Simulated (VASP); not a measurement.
# FeP (R-3m) in VASP: notebook

Runs on FeP. Level: PBE. Tasks: single point.

All numbers are computed with VASP 6.6.1; they aren't measurements. Logs are shortened: lines on timing, memory, paths and dates and some standing lists are left out, and cuts for length are marked.

## (1) Starting point

It takes space group R-3m (No. 166, trigonal). Conventional cell: a = 2.701 Å, b = 2.701 Å, c = 10.352 Å, α = 90.00°, β = 90.00°, γ = 120.00°. Fe (site symmetry -3m) has 6 P at 2.33 Å as nearest neighbours. P (site symmetry -3m) has 6 Fe at 2.33 Å as nearest neighbours.

The cell was built by a generator and needn't be a form met in nature.

## (2) Single point, PBE, collinear spin, ferrimagnetic start

Contents of INCAR:

```
ALGO = Fast
EDIFF = 1E-6
ENCUT = 520
GGA = PE
ISIF = 2
ISMEAR = -1
ISPIN = 2
LASPH = T
LCHARG = F
LMAXMIX = 4
LORBIT = 11
LREAL = F
LWAVE = F
MAGMOM = 3 -1.5 0 0
NBANDS = 25
NELM = 100
PREC = Accurate
SIGMA = 0.05
```

Contents of KPOINTS:

```
k-points
0
Gamma
  5 8 9
```

Contents of POSCAR:

```
FeP
1.0
    0.0000000000      1.5593800000      6.9012400000
   -2.7009400000      0.0000000000      0.0000000000
    0.0000000000     -1.5593800000      3.4506200000
Fe P
2 2
Direct
    0.5000000000      0.0000000000      0.5000000000
    0.0000000000      0.5000000000      0.5000000000
    0.0000000000      0.0000000000      0.0000000000
    0.5000000000      0.5000000000      0.0000000000
```

Potentials or basis: VASP PAW PBE potentials, release 64 (Fe, P).

Command:

```sh
> cat potpaw_PBE.64/Fe/POTCAR potpaw_PBE.64/P/POTCAR > POTCAR
> mpirun -np 1 vasp_std > vasp.out
```

OUTCAR:

```text
EDIFF = 1E-6
   ENCUT = 520
   GGA = PE
   ISIF = 2
   ISMEAR = -1
   ISPIN = 2
   LASPH = T
   LORBIT = 11
   LREAL = F
   NELM = 100
   PREC = Accurate

 ion  position               nearest neighbor table
   1  0.500  0.000  0.500-   3 2.33   3 2.33   4 2.33   4 2.33   4 2.33   4 2.33   2 2.70   2 2.70
                             2 2.70   2 2.70
   2  0.000  0.500  0.500-   4 2.33   4 2.33   3 2.33   3 2.33   3 2.33   3 2.33   1 2.70   1 2.70
                             1 2.70   1 2.70
   3  0.000  0.000  0.000-   1 2.33   1 2.33   2 2.33   2 2.33   2 2.33   2 2.33   4 2.70   4 2.70
                             4 2.70   4 2.70
   4  0.500  0.500  0.000-   2 2.33   2 2.33   1 2.33   1 2.33   1 2.33   1 2.33   3 2.70   3 2.70
                             3 2.70   3 2.70

  LATTYP: Found a simple monoclinic cell.
 ALAT       =     3.7866138394
 B/A-ratio  =     0.7132863594
 C/A-ratio  =     1.2283207748
 COS(beta)  =    -0.3999183962

  Lattice vectors:

 A1 = (   0.0000000000,  -1.5593800000,   3.4506200000)
 A2 = (  -2.7009400000,   0.0000000000,   0.0000000000)
 A3 = (   0.0000000000,  -3.1187600000,  -3.4506200000)

Analysis of symmetry for initial positions (statically):
=====================================================================
 Subroutine PRICEL returns following result:

  LATTYP: Found a trigonal (rhomboedric) cell.
 ALAT       =     3.7866164450
 COS(alpha) =     0.7456116348

  Lattice vectors:

 A1 = (   1.3504700000,   0.7796900000,   3.4506200000)
 A2 = (  -1.3504700000,   0.7796900000,   3.4506200000)
 A3 = (   0.0000000000,  -1.5593800000,   3.4506200000)

   2 primitive cells build up your supercell.

 Routine SETGRP: Setting up the symmetry group for a
 simple monoclinic supercell.

 Subroutine GETGRP returns: Found  4 space group operations
 (whereof  4 operations were pure point group operations)
 out of a pool of  4 trial point group operations.

The static configuration has the point symmetry C_2h.

Analysis of symmetry for dynamics (positions and initial velocities):
=====================================================================
 Subroutine PRICEL returns following result:

  LATTYP: Found a trigonal (rhomboedric) cell.
 ALAT       =     3.7866164450
 COS(alpha) =     0.7456116348

  Lattice vectors:

 A1 = (   1.3504700000,   0.7796900000,   3.4506200000)
[... 155 lines left out ...]
   GGA     = PE    functional components
   LHFCALC =     F    Hartree Fock is set to
   AEXX    =    0.0000 exact exchange contribution
   IVDW    =     0    specifies the selected vdW correction
   LEPSILON=     F    determine dielectric tensor
   LRPA    =     F    only Hartree local field effects (RPA)
 spin polarized calculation
 RMM-DIIS sequential band-by-band and
  energy-cutoff  :      520.00
  volume of cell :       43.60
 maximum number of plane-waves:      1192
 NGX is ok and might be reduce to    54
   NGX = 27   NGY = 11   NGZ = 15

 number of electron      25.9999994 magnetization       0.0051844

 number of electron      25.9999994 magnetization      -0.0023352

 Free energy of the ion-electron system (eV)
  ---------------------------------------------------
  ext. energy  EPLUGINS =         0.00000000
  ---------------------------------------------------
  free energy    TOTEN  =       -28.23149753 eV

  energy without entropy =      -28.19880227  energy(sigma->0) =      -28.21514990

 E-fermi :  10.1547     XC(G=0): -13.0409

 val. band max:       10.1406214717   @ k =   0.2000   0.0000   0.2222
 cond. band min:      10.1553580275   @ k =   0.0000   0.3750   0.0000
 fundamental gap:      0.0147365558
 Fermi energy:        10.1546706248

 spin component 1

 k-point     1 :       0.0000    0.0000    0.0000
  band No.  band energies     occupation
      1      -5.6642      1.00000
      2      -0.4703      1.00000
      3       2.7201      1.00000
      4       6.1757      1.00000
      5       6.1862      1.00000
      6       6.4018      1.00000
[... 661 lines left out ...]
     24      21.1901      0.00000
     25      22.1227      0.00000

 [... further k-points ...]

 spin component 2

 k-point     1 :       0.0000    0.0000    0.0000
  band No.  band energies     occupation
      1      -5.6643      1.00000
      2      -0.4704      1.00000
      3       2.7200      1.00000
      4       6.1752      1.00000
      5       6.1861      1.00000
      6       6.4012      1.00000
[... 661 lines left out ...]
     24      21.1901      0.00000
     25      22.1223      0.00000

 [... further k-points ...]

------------------------ aborting loop because EDIFF is reached ----------------------------------------

  FORCE on cell =-STRESS in cart. coord.  units (eV):
  Direction    XX          YY          ZZ          XY          YZ          ZX
  --------------------------------------------------------------------------------------
  -------------------------------------------------------------------------------------
  Total        0.0055096      0.1678483      0.1113983      0.0000000      0.1184169      0.0000000
  in kB        0.2024615      6.1679691      4.0935848      0.0000000      4.3514995      0.0000000
  external PRESSURE =       3.4880051 kB  Pullay stress =       0.0000000 kB

 VOLUME and BASIS-vectors are now :
 -----------------------------------------------------------------------------
  energy-cutoff  :      520.00
  volume of cell :       43.60
      direct lattice vectors                 reciprocal lattice vectors
     0.000000000  1.559380000  6.901240000     0.000000000  0.213760170  0.096600997
    -2.700940000  0.000000000  0.000000000    -0.370241471  0.000000000  0.000000000
     0.000000000 -1.559380000  3.450620000     0.000000000 -0.427520339  0.096600997

 POSITION                                       TOTAL-FORCE (eV/Angst)
 -----------------------------------------------------------------------------------
      0.00000      0.00000      5.17593         0.000000      0.000000     -0.000000
     -1.35047     -0.77969      1.72531         0.000000      0.000000     -0.000000
      0.00000      0.00000      0.00000         0.000000      0.000000     -0.000000
     -1.35047      0.77969      3.45062         0.000000      0.000000      0.000000
 -----------------------------------------------------------------------------------
    total drift:                               -0.000000     -0.000000      0.000000

  FREE ENERGIE OF THE ION-ELECTRON SYSTEM (eV)
  ---------------------------------------------------
  free  energy   TOTEN  =       -28.2314975288 eV

  energy  without entropy=      -28.1988022665  energy(sigma->0) =      -28.21514990

 total charge

# of ion       s       p       d       tot
------------------------------------------
    1        0.435   0.620   6.557   7.612
    2        0.435   0.620   6.557   7.612
    3        1.026   1.387   0.000   2.414
    4        1.026   1.387   0.000   2.414
--------------------------------------------------
tot          2.922   4.015  13.114  20.052

 magnetization (x)

# of ion       s       p       d       tot
------------------------------------------
    1        0.001   0.001   0.102   0.104
    2       -0.001  -0.001  -0.104  -0.106
    3       -0.000   0.000   0.000   0.000
    4        0.000  -0.000   0.000  -0.000
--------------------------------------------------
tot         -0.000   0.000  -0.002  -0.002
```

OSZICAR:

```text
N       E                     dE             d eps       ncg     rms          rms(c)
DAV:   1     0.157948181928E+03    0.15795E+03   -0.10842E+04 11580   0.114E+03
DAV:   2    -0.200336779226E+02   -0.17798E+03   -0.16463E+03 11612   0.262E+02
DAV:   3    -0.312122403043E+02   -0.11179E+02   -0.10606E+02 14343   0.739E+01
[... 23 lines left out ...]
RMM:  27    -0.282314757657E+02   -0.46037E-05   -0.12673E-05 15662   0.262E-02    0.149E-02
RMM:  28    -0.282314808936E+02   -0.51280E-05   -0.42696E-06 12899   0.174E-02    0.129E-02
RMM:  29    -0.282314919514E+02   -0.11058E-04   -0.10144E-04 20420   0.680E-02    0.762E-03
RMM:  30    -0.282314975207E+02   -0.55693E-05   -0.35314E-05 18388   0.400E-02    0.554E-03
RMM:  31    -0.282314975288E+02   -0.80408E-08   -0.85984E-07  9460   0.692E-03
   1 F= -.28231498E+02 E0= -.28215150E+02  d E =-.326953E-01  mag=     0.0000
```

stdout:

```text
POSCAR found type information on POSCAR FeP
 POSCAR found :  2 types and       4 ions
 scaLAPACK will be used
 LDA part: xc-table for (Slater+PW92), standard interpolation
 POSCAR, INCAR and KPOINTS ok, starting setup
 FFT: planning ... GRIDC
 FFT: planning ... GRID_SOFT
 FFT: planning ... GRID
 WAVECAR not read
 entering main loop
```

Run time: 8.5 min. Hardware: 1 thread of Intel Xeon Platinum 8488C (Sapphire Rapids), shared host; peak memory 0.32 GiB.

What came out:

```
Free energy                                           : -28.2315 eV
Pressure                                              : 0.3 GPa
Band gap on the k mesh                                : none (metal or under the smearing width)
Net moment                                            : 0.00 μB per cell
Site moments                                          : Fe +0.10, -0.11; P +0.00, -0.00 μB
Valence electrons inside the program's atomic spheres : Fe 7.61; P 2.41
```

Stress tensor (GPa, compression positive):
```
0.02 0.00 0.00
0.00 0.62 0.44
0.00 0.44 0.41
```

Levels at points of the mesh, in eV from the Fermi level:
Spin up:
```csv
k point,band 9,band 10,band 11,band 12,band 13,band 14,band 15,band 16,band 17,band 18
"(0.00, 0.00, 0.00)",-1.57,-1.57,-1.20,-0.91,-0.90,0.36,0.97,1.62,4.50,4.71
"(0.00, 0.50, 0.00)",-1.72,-1.63,-0.48,-0.44,-0.06,0.09,1.30,1.38,4.37,4.42
```
Spin down:
```tsv
k point	band 10	band 11	band 12	band 13	band 14	band 15	band 16	band 17
(0.00, 0.00, 0.00)	-1.57	-1.20	-0.91	-0.90	0.36	0.97	1.62	4.50
(0.00, 0.50, 0.00)	-1.63	-0.48	-0.44	-0.07	0.09	1.30	1.38	4.36
```

## (3) Single point, PBE, collinear spin, random start

INCAR, as its differences from that of step 2:

```diff
@@ -13,3 +13,3 @@
 LWAVE = F
-MAGMOM = 3 -1.5 0 0
+MAGMOM = 2.07 2.59 0 0
 NBANDS = 25
```

KPOINTS is that of step 2.

POSCAR is that of step 2.

Potentials or basis: VASP PAW PBE potentials, release 64 (Fe, P).

Command:

```sh
> cat potpaw_PBE.64/Fe/POTCAR potpaw_PBE.64/P/POTCAR > POTCAR
> mpirun -np 1 vasp_std > vasp.out
```

Wall time 5.3 min (1 thread of Intel Xeon Platinum 8488C (Sapphire Rapids), shared host); peak memory 0.32 GiB.

The run converged. Its results:

```yaml
Free_energy: -28.2326 eV
Pressure: 0.5 GPa
Band_gap_on_the_k_mesh: none (metal or under the smearing width)
Net_moment: 0.47 μB per cell
Site_moments: Fe +0.24; P -0.00 μB
Valence_electrons_inside_the_program's_atomic_spheres: Fe 7.61; P 2.41
```

Stress tensor (GPa, compression positive):
```
0.25 0.00 0.00
0.00 0.80 0.33
0.00 0.33 0.44
```

Levels at points of the mesh, in eV from the Fermi level:
Spin up:
| k point | band 10 | band 11 | band 12 | band 13 | band 14 | band 15 | band 16 | band 17 |
| --- | --- | --- | --- | --- | --- | --- | --- | --- |
| (0.00, 0.00, 0.00) | -1.70 | -1.28 | -0.98 | -0.98 | 0.20 | 0.87 | 1.62 | 4.44 |
| (0.00, 0.50, 0.00) | -1.75 | -0.52 | -0.52 | -0.11 | -0.11 | 1.26 | 1.27 | 4.33 |
Spin down:
| k point | band 9 | band 10 | band 11 | band 12 | band 13 | band 14 | band 15 | band 16 | band 17 | band 18 |
| --- | --- | --- | --- | --- | --- | --- | --- | --- | --- | --- |
| (0.00, 0.00, 0.00) | -1.41 | -1.40 | -1.10 | -0.82 | -0.81 | 0.55 | 1.09 | 1.63 | 4.57 | 4.78 |
| (0.00, 0.50, 0.00) | -1.58 | -1.58 | -0.38 | -0.38 | 0.16 | 0.16 | 1.43 | 1.43 | 4.47 | 4.47 |
